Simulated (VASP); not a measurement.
GaSb (zinc blende): the LDA gap over mesh and path against the volume, with the cell scaled uniformly; LDA's own equilibrium is at 27.682 Å³/atom. VASP (PAW), 400 eV cut-off, no spin–orbit coupling (which would lower these gaps markedly), 9×9×9 Γ-centred mesh, Gaussian smearing of 0.050 eV, potentials Ga_d Sb.  Fit the value as a straight line in ln V.

```tsv
V (Å³/atom)	LDA gap over mesh and path (eV)
25.191	0.587
26.021	0.509
26.852	0.339
27.682	0.114
```

**Question.** Fit the rows as the text says and predict the value at 24.361.

**Answer.** The slope against ln V is -5.04 eV. This is only an average over the rows, not the deformation potential of one transition: under compression the Γ conduction valley rises fastest, so the band minimum moves to other valleys and the gap's rise flattens, then turns into a fall once the minimum lies in a valley near X, which sinks under compression. The line misses the rows by up to 0.045 and gives 0.796 at 24.361. The run gave 0.530, -0.266 from the line, so one straight line can't follow the gap through the change of valley.

Left out are failed runs and those whose mesh is unfit for this quantity.

The compound is GaSb in the zinc blende structure.
